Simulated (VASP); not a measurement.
# Ta12Al14O51 in VASP: single point with HSE06

Aim: the single point of Ta12Al14O51 with HSE06.

All numbers are computed with VASP 6.6.1; they aren't measurements. Logs are shortened: lines on timing, memory, paths and dates and some standing lists are left out, and cuts for length are marked.

## (1) The cell of the first run

The cell holds a disordered packing, 77 atoms: a = 9.775 Å, b = 10.016 Å, c = 9.829 Å, α = 90.00°, β = 90.00°, γ = 90.00°.

## (2) Single point, HSE06

Input file POSCAR:

```
Ta12Al14O51
1.0
    9.7747900000      0.0000000000      0.0000000000
    0.0000000000     10.0156600000      0.0000000000
    0.0000000000      0.0000000000      9.8292400000
Al Ta O
14 12 51
Direct
    0.3276500000      0.6057400000      0.3819200000
    0.7642700000      0.2542500000      0.2020800000
    0.6777600000      0.9808000000      0.3884100000
    0.2051600000      0.9137400000      0.3149500000
    0.6266500000      0.4526100000      0.4501000000
    0.4364300000      0.1856100000      0.4535400000
    0.4053000000      0.3327700000      0.6644800000
    0.5028100000      0.3763700000      0.2160000000
    0.8995600000      0.7529100000      0.3644800000
    0.4534100000      0.0847300000      0.1536500000
    0.8341500000      0.1266400000      0.8807300000
    0.4624700000      0.8677100000      0.8848600000
    0.9794300000      0.4474200000      0.3784500000
    0.2238800000      0.0640700000      0.0123300000
    0.6386500000      0.3463600000      0.9302700000
    0.8071000000      0.5582400000      0.6646000000
    0.0037000000      0.8210400000      0.9045600000
    0.0314900000      0.3334500000      0.0192500000
    0.1963900000      0.0190300000      0.6707100000
    0.7742500000      0.8636500000      0.6560200000
    0.4551900000      0.8616300000      0.5670900000
    0.7308200000      0.9061800000      0.1037600000
    0.3452400000      0.5207600000      0.9454200000
    0.9497600000      0.1546300000      0.4336600000
    0.1002400000      0.3256700000      0.6939400000
    0.1137500000      0.6453300000      0.1913600000
    0.8473700000      0.9687100000      0.8044000000
    0.8715200000      0.7878400000      0.0451900000
    0.8490600000      0.7211900000      0.7793200000
    0.3191700000      0.1844600000      0.5946800000
    0.7697300000      0.1315900000      0.3361000000
    0.0373000000      0.1313700000      0.6234700000
    0.0493300000      0.3230700000      0.4965500000
    0.7810500000      0.8579600000      0.2902600000
    0.1703200000      0.4102300000      0.8922500000
    0.1588500000      0.5308500000      0.3577200000
    0.8061800000      0.0717800000      0.0529500000
    0.4576300000      0.3761000000      0.8300700000
    0.6382500000      0.8287200000      0.4964400000
    0.3833300000      0.6975900000      0.5264100000
    0.6773600000      0.1972700000      0.8254200000
    0.4657000000      0.5005500000      0.3483000000
    0.0719300000      0.0496800000      0.3569700000
    0.2568700000      0.4287900000      0.6527900000
    0.0240000000      0.4977100000      0.0983100000
    0.7347000000      0.4742400000      0.8270700000
    0.9819100000      0.4692100000      0.7011100000
    0.4169300000      0.2252800000      0.2811400000
    0.2777700000      0.5344400000      0.1186100000
    0.5819100000      0.9815600000      0.2239900000
    0.9405700000      0.2962100000      0.2762100000
    0.8269200000      0.0032600000      0.5291000000
    0.4064900000      0.0215900000      0.9780600000
    0.6005800000      0.8344500000      0.9948600000
    0.6294600000      0.5661900000      0.5950600000
    0.8226300000      0.4538900000      0.4914700000
    0.5890400000      0.8595500000      0.7321800000
    0.9287100000      0.5984100000      0.2907700000
    0.6707200000      0.3817900000      0.2870600000
    0.2836900000      0.0100500000      0.1880000000
    0.8171100000      0.3257400000      0.0384000000
    0.8732600000      0.7261200000      0.5403300000
    0.1570300000      0.2169000000      0.0859900000
    0.5228100000      0.0356400000      0.4792200000
    0.3913600000      0.6893900000      0.8902400000
    0.5315600000      0.3179000000      0.5364700000
    0.3580600000      0.9147800000      0.7347000000
    0.2832200000      0.7426500000      0.2716300000
    0.1270600000      0.7091800000      0.9940200000
    0.0521600000      0.8119200000      0.2863900000
    0.2737900000      0.9401200000      0.4900300000
    0.0886100000      0.8722600000      0.7279600000
    0.2125700000      0.1283400000      0.8237900000
    0.5836400000      0.2305600000      0.0973300000
    0.5097700000      0.4649700000      0.0509700000
    0.9697900000      0.2451500000      0.8478900000
    0.0710800000      0.9720000000      0.9855100000
```

Input file INCAR.step1:

```
ALGO = Normal
EDIFF = 1E-5
ENCUT = 520
GGA = PE
ISIF = 2
ISMEAR = 0
LASPH = T
LCHARG = F
LREAL = Auto
LUSENCCL = F
LWAVE = T
NBANDS = 284
NELM = 80
PREC = Accurate
SIGMA = 0.01
```

Input file INCAR.step2:

```
ALGO = Normal
EDIFF = 1E-7
ENCUT = 520
GGA = PE
HFSCREEN = 0.2079
ISIF = 2
ISMEAR = 0
ISTART = 1
LASPH = T
LCHARG = F
LHFCALC = T
LREAL = Auto
LUSENCCL = F
LWAVE = F
NBANDS = 284
NELM = 80
PREC = Accurate
PRECFOCK = Fast
SIGMA = 0.01
```

Input file KPOINTS:

```
k-points
0
Gamma
  1 1 1
```

Potentials or basis: VASP PAW PBE potentials, release 64 (Al, Ta_pv, O).

The run is started by

```
$ cat potpaw_PBE.64/Al/POTCAR potpaw_PBE.64/Ta_pv/POTCAR potpaw_PBE.64/O/POTCAR > POTCAR
$ cp INCAR.step1 INCAR
$ mpirun -np 1 vasp_gam > vasp.out
$ cp INCAR.step2 INCAR
$ mpirun -np 1 vasp_gam > vasp.out
```

OUTCAR:

```text
EDIFF = 1E-7
   ENCUT = 520
   GGA = PE
   HFSCREEN = 0.2079
   ISIF = 2
   ISMEAR = 0
   ISTART = 1
   LASPH = T
   LHFCALC = T
   LREAL = Auto
   NELM = 80
   PREC = Accurate
   PRECFOCK = Fast

 ion  position               nearest neighbor table
   1  0.328  0.606  0.382-  42 1.74  40 1.78  68 1.80  36 1.83  26 2.83   8 3.30  21 3.38
   2  0.764  0.254  0.202-  59 1.78  31 1.80  61 1.84  51 1.92  74 2.06  37 2.38   8 2.84  24 3.08
                            15 3.08  18 3.27  13 3.34
   3  0.678  0.981  0.388-  31 1.83  64 1.84  34 1.86  50 1.87  39 1.90  52 2.02  22 2.94  20 3.03
                            21 3.04   9 3.16   6 3.19  24 3.21  10 3.35
   4  0.205  0.914  0.315-  60 1.75  70 1.83  71 1.87  68 1.92  43 1.93  26 3.08  14 3.34
   5  0.627  0.453  0.450-  59 1.80  55 1.82  66 1.85  42 1.93  56 1.96   8 2.71  16 2.95   7 3.25
                             6 3.26
   6  0.436  0.186  0.454-  64 1.74  48 1.75  30 1.80  66 1.81   7 2.56   8 3.09  10 3.12   3 3.19
                             5 3.26  21 3.44
   7  0.405  0.333  0.664-  44 1.74  38 1.76  66 1.77  30 1.84   6 2.56  25 3.00   5 3.25  23 3.39
                            15 3.47
   8  0.503  0.376  0.216-  59 1.78  42 1.84  48 1.85  75 1.85  74 2.03   5 2.71   2 2.84  10 3.02
                             6 3.09  15 3.12   1 3.30  23 3.40
   9  0.900  0.753  0.364-  34 1.73  58 1.73  62 1.77  70 1.78  26 2.91   3 3.16  13 3.16  20 3.31
                            22 3.41
  10  0.453  0.085  0.154-  50 1.77  60 1.85  53 1.89  48 1.92  74 2.01  14 2.65   8 3.02   6 3.12
                            22 3.29   3 3.35
  11  0.834  0.127  0.881-  27 1.76  41 1.77  37 1.80  76 1.81  61 2.53  15 2.95  18 3.14  22 3.27
[... 15 lines left out ...]
  19  0.196  0.019  0.671-  73 1.87  72 1.89  32 1.97  67 2.00  71 2.09  30 2.18  21 3.15  25 3.22
                            14 3.40  17 3.57
  20  0.774  0.864  0.656-  27 1.94  52 1.94  57 1.96  29 2.01  62 2.03  39 2.09   3 3.03  16 3.08
                            21 3.24   9 3.31  17 3.34
  21  0.455  0.862  0.567-  40 1.83  39 1.95  67 1.97  64 2.05  71 2.08  57 2.08   3 3.04  12 3.12
                            19 3.15  20 3.24   1 3.38   6 3.44
  22  0.731  0.906  0.104-  54 1.81  37 1.88  28 1.90  34 1.96  50 2.02   3 2.94  11 3.27  10 3.29
                             9 3.41  12 3.41  17 3.42
  23  0.345  0.521  0.945-  65 1.83  49 1.83  75 1.99  35 2.10  38 2.14  15 3.36   7 3.39   8 3.40
                            26 3.54
  24  0.950  0.155  0.434-  43 1.76  31 2.02  33 2.04  32 2.07  51 2.10  52 2.15  13 3.00   2 3.08
                             3 3.21  25 3.41
  25  0.100  0.326  0.694-  47 1.85  44 1.89  33 2.00  76 2.14  32 2.16  35 2.23  73 2.60  30 2.74
                             7 3.00  19 3.22  18 3.27  24 3.41
  26  0.114  0.645  0.191-  45 1.95  70 2.00  36 2.05  69 2.05  49 2.08  68 2.08  58 2.11   1 2.83
                             9 2.91  13 3.01   4 3.08  17 3.49  23 3.54
  27  0.847  0.969  0.804-  11 1.76  20 1.94  17 2.34
  28  0.872  0.788  0.045-  22 1.90  17 1.92
  29  0.849  0.721  0.779-  20 2.01  16 2.03  17 2.19
  30  0.319  0.184  0.595-   6 1.80   7 1.84  19 2.18  25 2.74
  31  0.770  0.132  0.336-   2 1.80   3 1.83  24 2.02
  32  0.037  0.131  0.623-  19 1.97  24 2.07  25 2.16
[... 336 lines left out ...]
   PRECFOCK=fast      Normal, Fast or Accurate (Low or Medium for compatibility)
   ENCUT4O =  -1.0   cutoff for four orbital integrals eV
   NKREDX  =     1    reduce k-point grid by
   NKREDY  =     1    reduce k-point grid by
   NKREDZ  =     1    reduce k-point grid by
   AEXX    =    0.2500 exact exchange contribution
   HFSCREEN=    0.2079 screening length (either q_TF or 0.3 A-1)
   HFSCREENC=   0.2079 screening length for correlation (either q_TF or 0.3 A-1)
   ENCUTFOCK=  -1.0 apply spherical cutoff to Coloumb kernel
   IVDW    =     0    specifies the selected vdW correction
   LEPSILON=     F    determine dielectric tensor
   LRPA    =     F    only Hartree local field effects (RPA)
 non-spin polarized calculation
 Gauss-broadening in eV      SIGMA  =   0.01
  energy-cutoff  :      520.00
  volume of cell :      962.29
 maximum number of plane-waves:     12953
 NGX is ok and might be reduce to    80
  NGX = 40; NGY = 40; NGZ = 40

 number of electron     480.0000033 magnetization

 Free energy of the ion-electron system (eV)
  ---------------------------------------------------
  ext. energy  EPLUGINS =         0.00000000
  ---------------------------------------------------
  free energy    TOTEN  =      -798.58433985 eV

  energy without entropy =     -798.58433985  energy(sigma->0) =     -798.58433985

 E-fermi :   1.3651     XC(G=0):  -8.2128

 val. band max:        1.2619718524   @ k =   0.0000   0.0000   0.0000
 cond. band min:       5.6655343809   @ k =   0.0000   0.0000   0.0000
 fundamental gap:      4.4035625285
 Fermi energy:         1.3650928229

 k-point     1 :       0.0000    0.0000    0.0000
  band No.  band energies     occupation
      1     -35.7266      2.00000
      2     -35.6692      2.00000
      3     -35.6078      2.00000
      4     -35.5429      2.00000
      5     -35.5295      2.00000
      6     -35.5230      2.00000
[... 244 lines left out ...]
    251       6.6527      0.00000
    252       6.7638      0.00000
 [bands above 252 left out]

------------------------ aborting loop because EDIFF is reached ----------------------------------------

  FORCE on cell =-STRESS in cart. coord.  units (eV):
  Direction    XX          YY          ZZ          XY          YZ          ZX
  --------------------------------------------------------------------------------------
  -------------------------------------------------------------------------------------
  Total       -6.3238684     -6.7022484     -6.4803929    -24.8495701      1.9293237     -3.5281924
  in kB      -10.5289839    -11.1589711    -10.7895907    -41.3735240      3.2122455     -5.8742969
  external PRESSURE =     -10.8258486 kB  Pullay stress =       0.0000000 kB

 VOLUME and BASIS-vectors are now :
 -----------------------------------------------------------------------------
  energy-cutoff  :      520.00
  volume of cell :      962.29
      direct lattice vectors                 reciprocal lattice vectors
     9.774790000  0.000000000  0.000000000     0.102303988  0.000000000  0.000000000
     0.000000000 10.015660000  0.000000000     0.000000000  0.099843645  0.000000000
     0.000000000  0.000000000  9.829240000     0.000000000  0.000000000  0.101737266

 POSITION                                       TOTAL-FORCE (eV/Angst)
 -----------------------------------------------------------------------------------
      3.20271      6.06689      3.75398         0.087644      0.034548      0.023885
      7.47058      2.54648      1.98629        -0.001797      0.170172      0.108953
      6.62496      9.82336      3.81778        -0.017052     -0.003680     -0.062927
      2.00540      9.15171      3.09572        -0.044024      0.044356     -0.114713
      6.12537      4.53319      4.42414        -0.054175     -0.040013     -0.031760
      4.26601      1.85901      4.45795         0.095893      0.030161      0.056971
[... 69 lines left out ...]
      9.47949      2.45534      8.33411        -0.106677     -0.076010      0.122173
      0.69479      9.73522      9.68681         0.129048     -0.116111     -0.090004
 -----------------------------------------------------------------------------------
    total drift:                               -0.039976      0.003682      0.002744

  FREE ENERGIE OF THE ION-ELECTRON SYSTEM (eV)
  ---------------------------------------------------
  free  energy   TOTEN  =      -798.5843398543 eV

  energy  without entropy=     -798.5843398543  energy(sigma->0) =     -798.58433985
```

It took 8.3 min on 1 × NVIDIA H100 80GB with 1 thread of Intel Xeon Platinum 8481C at 2.70GHz (Sapphire Rapids), shared host; peak memory 1.7 GiB.

Results:

```yaml
Free_energy: -798.5843 eV
Pressure: -1.1 GPa
Largest_force: 0.361 eV/Å
Band_gap_on_the_k_mesh: 4.40 eV
```

Forces in eV/Å, atoms in the order of the input:
```
Al   0.088  0.035  0.024
Al  -0.002  0.170  0.109
Al  -0.017 -0.004 -0.063
Al  -0.044  0.044 -0.115
Al  -0.054 -0.040 -0.032
Al   0.096  0.030  0.057
Al   0.021  0.053 -0.060
Al   0.123  0.066  0.135
Al   0.007 -0.045 -0.120
Al  -0.077 -0.107  0.035
Al  -0.052 -0.105 -0.063
Al   0.061 -0.030  0.062
Al  -0.045 -0.040 -0.025
Al  -0.033 -0.001  0.109
Ta   0.034  0.022 -0.055
Ta  -0.059 -0.232 -0.054
Ta   0.139  0.058  0.207
Ta   0.137  0.189  0.168
Ta  -0.001 -0.054  0.241
Ta  -0.017  0.134 -0.006
Ta  -0.067 -0.247  0.031
Ta  -0.109 -0.172  0.016
Ta   0.019  0.275  0.158
Ta   0.212 -0.136 -0.258
Ta  -0.074  0.307 -0.087
Ta   0.035 -0.176  0.031
O   -0.044  0.098  0.035
O    0.004  0.137 -0.084
O   -0.052  0.017 -0.167
O    0.134  0.073 -0.090
O    0.010  0.004 -0.061
O    0.171  0.023 -0.029
O   -0.104  0.013 -0.007
O    0.060 -0.008  0.068
O   -0.003 -0.058  0.007
O    0.016  0.134 -0.074
O   -0.024 -0.060 -0.162
O   -0.041 -0.029 -0.143
O    0.009  0.203  0.016
O    0.008  0.153 -0.104
O    0.172  0.087  0.162
O   -0.042 -0.022 -0.013
O   -0.193  0.161  0.169
O    0.081 -0.295  0.047
O    0.039 -0.179 -0.100
O   -0.070 -0.081  0.008
O    0.036 -0.081  0.001
O    0.159  0.014  0.096
O    0.041  0.005 -0.206
O   -0.018  0.094 -0.030
O   -0.088  0.034  0.113
O   -0.122 -0.094  0.039
O   -0.094 -0.029  0.124
O    0.032  0.138  0.033
O    0.252 -0.100 -0.045
O   -0.047  0.041  0.066
O    0.033  0.035 -0.107
O    0.115  0.130  0.210
O   -0.153 -0.110 -0.020
O    0.059 -0.031  0.007
O   -0.073 -0.105  0.105
O   -0.063  0.085 -0.081
O   -0.103  0.045 -0.217
O   -0.009  0.050 -0.059
O   -0.021 -0.146  0.055
O   -0.188  0.001 -0.001
O    0.029  0.023 -0.086
O   -0.114 -0.071  0.126
O   -0.176  0.125 -0.023
O    0.029 -0.092  0.097
O    0.001 -0.033 -0.004
O    0.073  0.083 -0.035
O   -0.044 -0.093 -0.153
O   -0.025  0.069  0.002
O    0.001 -0.163  0.035
O   -0.107 -0.076  0.122
O    0.129 -0.116 -0.090
```

Stress tensor (GPa, compression positive):
```
-1.05 -4.14 -0.59
-4.14 -1.12  0.32
-0.59  0.32 -1.08
```

Levels at points of the mesh, in eV from the valence-band top:
| k point | band 238 | band 239 | band 240 | band 241 | band 242 | band 243 |
| --- | --- | --- | --- | --- | --- | --- |
| (0.00, 0.00, 0.00) | -0.60 | -0.59 | 0.00 | 4.40 | 4.54 | 4.85 |

Caveat: the k points lie up to 0.64 Å⁻¹ apart; the PAW data sets were made with another functional, which shifts forces and pressure a little; spin-orbit coupling is left out, which moves the levels of the heavy elements.
